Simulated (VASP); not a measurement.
An input for VASP 6.6.1 (C):

The input INCAR:

```
SYSTEM = C
PREC = Accurate
ENCUT = 520
EDIFF = 1E-6
ISMEAR = 0
SIGMA = 0.1
LREAL = .False.
LASPH = .True.
NELM = 100
ALGO = Normal
ISIF = 2
LWAVE = .False.
LCHARG = .False.
GGA = PE
NBANDS = 26
```

The input KPOINTS:

```
Automatic mesh
0
Gamma
  6 4 4
  0 0 0
```

File POSCAR:

```
C
1.0
    2.5479665283      0.0000000000      0.0000000000
    0.0000000000      4.2046754091      0.0000000000
    0.0000000000      0.0000000000      4.9376063442
C
8
Direct
    0.2499984209      0.8958904234      0.1074245157
    0.7500015791      0.1041095766      0.1074245157
    0.2499984209      0.6041095766      0.6074245157
    0.7500015791      0.3958904234      0.6074245157
    0.7500028798      0.3958909810      0.9333131943
    0.2499971202      0.6041090190      0.9333131943
    0.7500028798      0.1041090190      0.4333131943
    0.2499971202      0.8958909810      0.4333131943
```

Potentials or basis: VASP PAW PBE potentials, release 64 (C).

Launch:

```sh
$ cat potpaw_PBE.64/C/POTCAR > POTCAR
$ mpirun -np 1 vasp_std > vasp.out
```

Problem. Does this run start?

Solution. The run stopped without a result. It printed:

OUTCAR:

```text
SYSTEM = C
   PREC = Accurate
   ENCUT = 520
   EDIFF = 1E-6
   ISMEAR = 0
   LREAL = .False.
   LASPH = .True.
   NELM = 100
   ISIF = 2
   GGA = PE
[... 79 lines left out ...]
|     E        R     R  R     R  O     O  R     R     ###     ###     ###     |
|     EEEEE    RRRRRR   RRRRRR   O     O  RRRRRR       #       #       #      |
|     E        R   R    R   R    O     O  R   R                               |
|     E        R    R   R    R   O     O  R    R      ###     ###     ###     |
|     EEEEEEE  R     R  R     R  OOOOOOO  R     R     ###     ###     ###     |
|                                                                             |
|     VERY BAD NEWS! internal error in subroutine POSMAP: symmetry            |
|     equivalent atom not found, you might try decreasing or increasing       |
|     SYMPREC by an order of magnitude. 1                                     |
|                                                                             |
|       ---->  I REFUSE TO CONTINUE WITH THIS SICK JOB ... BYE!!! <----       |
|                                                                             |
 -----------------------------------------------------------------------------
```

On the terminal:

```text
POSCAR found type information on POSCAR C
 POSCAR found :  1 types and       8 ions
[... 19 lines left out ...]

1
```

Cost: the PBE single point behind this (8 atoms in its input) lasted 0.5 s of wall time on one MPI rank of Intel Xeon 6975P-C (Granite Rapids). The host was shared with other jobs, which can slow a run.
